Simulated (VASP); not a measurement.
OSZICAR of a VASP run on SiS2 (sg72):

### OSZICAR
```
       N       E                     dE             d eps       ncg     rms          rms(c)
DAV:   1     0.144992132132E+03    0.14499E+03   -0.11443E+04  1080   0.109E+03
DAV:   2    -0.219182486120E+02   -0.16691E+03   -0.16023E+03  1524   0.201E+02
DAV:   3    -0.337320987390E+02   -0.11814E+02   -0.11735E+02  1312   0.618E+01
DAV:   4    -0.340086999831E+02   -0.27660E+00   -0.27578E+00  1456   0.107E+01
DAV:   5    -0.340155667448E+02   -0.68668E-02   -0.68639E-02  1324   0.161E+00    0.179E+01
DAV:   6    -0.331574744215E+02    0.85809E+00   -0.13879E+00  1280   0.579E+00    0.101E+01
DAV:   7    -0.330178254154E+02    0.13965E+00   -0.10735E+00  1248   0.510E+00    0.269E+00
DAV:   8    -0.330123034047E+02    0.55220E-02   -0.11810E-01  1256   0.198E+00    0.859E-01
DAV:   9    -0.330122397743E+02    0.63630E-04   -0.38382E-03  1264   0.384E-01    0.449E-01
DAV:  10    -0.330122488856E+02   -0.91113E-05   -0.22250E-03  1356   0.261E-01    0.117E-01
DAV:  11    -0.330122247711E+02    0.24115E-04   -0.17763E-04  1280   0.891E-02    0.709E-02
DAV:  12    -0.330122275605E+02   -0.27894E-05   -0.16898E-05  1272   0.234E-02    0.230E-02
DAV:  13    -0.330122410264E+02   -0.13466E-04   -0.15709E-05  1260   0.242E-02    0.427E-02
DAV:  14    -0.330122397584E+02    0.12680E-05   -0.35428E-06  1252   0.113E-02    0.301E-03
DAV:  15    -0.330122398808E+02   -0.12243E-06   -0.70875E-07   728   0.499E-03
   1 F= -.33012240E+02 E0= -.33012240E+02  d E =-.330122E+02
       N       E                     dE             d eps       ncg     rms          rms(c)
DAV:   1    -0.330143679000E+02   -0.21281E-02   -0.48058E-02  1196   0.120E+00    0.298E-01
DAV:   2    -0.330128819325E+02    0.14860E-02   -0.29709E-03  1208   0.295E-01    0.129E-01
DAV:   3    -0.330125059528E+02    0.37598E-03   -0.12936E-03  1224   0.166E-01    0.431E-02
DAV:   4    -0.330124878594E+02    0.18093E-04   -0.38488E-05  1360   0.376E-02    0.263E-02
DAV:   5    -0.330124800472E+02    0.78122E-05   -0.86642E-06  1224   0.166E-02    0.143E-02
DAV:   6    -0.330124786265E+02    0.14206E-05   -0.82570E-07   696   0.587E-03    0.370E-03
DAV:   7    -0.330124782057E+02    0.42087E-06   -0.24502E-07   640   0.321E-03
   2 F= -.33012478E+02 E0= -.33012478E+02  d E =-.238325E-03
       N       E                     dE             d eps       ncg     rms          rms(c)
DAV:   1    -0.330127593398E+02   -0.28071E-03   -0.53010E-03  1200   0.399E-01    0.100E-01
DAV:   2    -0.330125931648E+02    0.16617E-03   -0.32858E-04  1192   0.980E-02    0.441E-02
DAV:   3    -0.330125527193E+02    0.40446E-04   -0.14366E-04  1208   0.554E-02    0.144E-02
DAV:   4    -0.330125528715E+02   -0.15214E-06   -0.41859E-06  1280   0.125E-02
   3 F= -.33012553E+02 E0= -.33012553E+02  d E =-.312991E-03
       N       E                     dE             d eps       ncg     rms          rms(c)
DAV:   1    -0.330135115605E+02   -0.95884E-03   -0.44572E-02  1080   0.105E+00    0.175E-01
DAV:   2    -0.330131924069E+02    0.31915E-03   -0.23811E-03  1148   0.310E-01    0.846E-02
DAV:   3    -0.330130658564E+02    0.12655E-03   -0.17215E-04  1220   0.736E-02    0.497E-02
DAV:   4    -0.330130287280E+02    0.37128E-04   -0.13969E-04  1240   0.590E-02    0.185E-02
DAV:   5    -0.330130271989E+02    0.15291E-05   -0.12940E-05  1228   0.237E-02    0.102E-02
DAV:   6    -0.330130264638E+02    0.73507E-06   -0.17941E-06   776   0.820E-03
   4 F= -.33013026E+02 E0= -.33013026E+02  d E =-.473592E-03
       N       E                     dE             d eps       ncg     rms          rms(c)
DAV:   1    -0.330185064135E+02   -0.54792E-02   -0.39747E-01  1080   0.314E+00    0.532E-01
DAV:   2    -0.330156081839E+02    0.28982E-02   -0.21240E-02  1152   0.927E-01    0.249E-01
DAV:   3    -0.330144683875E+02    0.11398E-02   -0.15208E-03  1224   0.219E-01    0.149E-01
DAV:   4    -0.330141348997E+02    0.33349E-03   -0.12920E-03  1228   0.179E-01    0.563E-02
DAV:   5    -0.330141352249E+02   -0.32525E-06   -0.11763E-04  1224   0.716E-02    0.311E-02
DAV:   6    -0.330141311266E+02    0.40983E-05   -0.18278E-05  1252   0.246E-02    0.192E-02
DAV:   7    -0.330141308955E+02    0.23112E-06   -0.50129E-06  1200   0.120E-02
   5 F= -.33014131E+02 E0= -.33014131E+02  d E =-.157802E-02
       N       E                     dE             d eps       ncg     rms          rms(c)
DAV:   1    -0.330322722331E+02   -0.18141E-01   -0.15853E+00  1080   0.626E+00    0.109E+00
DAV:   2    -0.330208752212E+02    0.11397E-01   -0.84336E-02  1140   0.185E+00    0.504E-01
DAV:   3    -0.330163857833E+02    0.44894E-02   -0.58315E-03  1216   0.429E-01    0.308E-01
DAV:   4    -0.330149949079E+02    0.13909E-02   -0.54246E-03  1228   0.365E-01    0.110E-01
DAV:   5    -0.330150116361E+02   -0.16728E-04   -0.46936E-04  1224   0.144E-01    0.621E-02
DAV:   6    -0.330149999238E+02    0.11712E-04   -0.71329E-05  1264   0.481E-02    0.407E-02
DAV:   7    -0.330149992534E+02    0.67038E-06   -0.14787E-05  1292   0.210E-02    0.130E-02
DAV:   8    -0.330149995266E+02   -0.27323E-06   -0.18731E-06   896   0.947E-03
   6 F= -.33015000E+02 E0= -.33015000E+02  d E =-.244666E-02
       N       E                     dE             d eps       ncg     rms          rms(c)
DAV:   1    -0.330159589574E+02   -0.95970E-03   -0.38469E-02  1084   0.986E-01    0.159E-01
DAV:   2    -0.330155038960E+02    0.45506E-03   -0.22939E-03  1240   0.282E-01    0.866E-02
DAV:   3    -0.330153661943E+02    0.13770E-03   -0.21944E-04  1156   0.771E-02    0.437E-02
DAV:   4    -0.330153378648E+02    0.28330E-04   -0.91708E-05  1216   0.476E-02    0.209E-02
DAV:   5    -0.330153354147E+02    0.24501E-05   -0.62383E-06  1248   0.171E-02    0.721E-03
DAV:   6    -0.330153346048E+02    0.80994E-06   -0.13363E-06   716   0.678E-03
   7 F= -.33015335E+02 E0= -.33015335E+02  d E =-.335078E-03
       N       E                     dE             d eps       ncg     rms          rms(c)
DAV:   1    -0.330214851657E+02   -0.61498E-02   -0.34516E-01  1084   0.295E+00    0.474E-01
DAV:   2    -0.330173914951E+02    0.40937E-02   -0.20528E-02  1248   0.846E-01    0.259E-01
DAV:   3    -0.330161650919E+02    0.12264E-02   -0.19275E-03  1156   0.229E-01    0.133E-01
DAV:   4    -0.330159166850E+02    0.24841E-03   -0.85139E-04  1208   0.144E-01    0.612E-02
DAV:   5    -0.330159108007E+02    0.58843E-05   -0.55799E-05  1244   0.513E-02    0.228E-02
DAV:   6    -0.330159068360E+02    0.39647E-05   -0.12064E-05  1244   0.193E-02    0.134E-02
DAV:   7    -0.330159061399E+02    0.69617E-06   -0.14658E-06   748   0.764E-03
   8 F= -.33015906E+02 E0= -.33015906E+02  d E =-.906613E-03
       N       E                     dE             d eps       ncg     rms          rms(c)
DAV:   1    -0.330171588182E+02   -0.12520E-02   -0.73975E-02  1084   0.137E+00    0.220E-01
DAV:   2    -0.330162820687E+02    0.87675E-03   -0.44177E-03  1248   0.391E-01    0.118E-01
DAV:   3    -0.330160182359E+02    0.26383E-03   -0.41948E-04  1156   0.107E-01    0.602E-02
DAV:   4    -0.330159644143E+02    0.53822E-04   -0.17826E-04  1208   0.662E-02    0.290E-02
DAV:   5    -0.330159612112E+02    0.32031E-05   -0.11908E-05  1248   0.237E-02    0.103E-02
DAV:   6    -0.330159599165E+02    0.12948E-05   -0.24932E-06   812   0.923E-03    0.489E-03
DAV:   7    -0.330159597344E+02    0.18206E-06   -0.80847E-07   604   0.527E-03
   9 F= -.33015960E+02 E0= -.33015960E+02  d E =-.960208E-03
       N       E                     dE             d eps       ncg     rms          rms(c)
DAV:   1    -0.330163221002E+02   -0.36218E-03   -0.87614E-02  1080   0.149E+00    0.253E-01
DAV:   2    -0.330163252627E+02   -0.31625E-05   -0.47208E-03  1292   0.425E-01    0.987E-02
DAV:   3    -0.330162314930E+02    0.93770E-04   -0.12367E-04  1284   0.741E-02    0.585E-02
DAV:   4    -0.330161885726E+02    0.42920E-04   -0.20632E-04  1180   0.730E-02    0.232E-02
DAV:   5    -0.330161882678E+02    0.30479E-06   -0.20484E-05  1260   0.297E-02    0.144E-02
DAV:   6    -0.330161872935E+02    0.97428E-06   -0.32287E-06  1012   0.102E-02
  10 F= -.33016187E+02 E0= -.33016187E+02  d E =-.227559E-03
```

Task: Which electronic solver shows in the log?

Result: It is blocked Davidson (ALGO = Normal, or the opening steps of other solvers). The INCAR had ALGO = Normal.

Task: Can the final energy be trusted as converged?

Result: The calculation finished and met its thresholds. It stopped with EDIFF = 1E-6, NELM = 100, NSW = 60 and EDIFFG = -0.02 after 10 ionic steps (PBEsol GGA, plane waves, VASP's PBE PAW potentials (set 64)). Energy and stress use the plane-wave basis of the starting cell. Without a dispersion term in the relaxation, distances and binding between the weakly bound layers, chains or molecules are unreliable, and so is what depends on them.

The compound is SiS2 in the sg72 structure. This run relaxes it. Symmetry was kept, so distortions that lower it aren't found. The start is the result of an earlier pass.
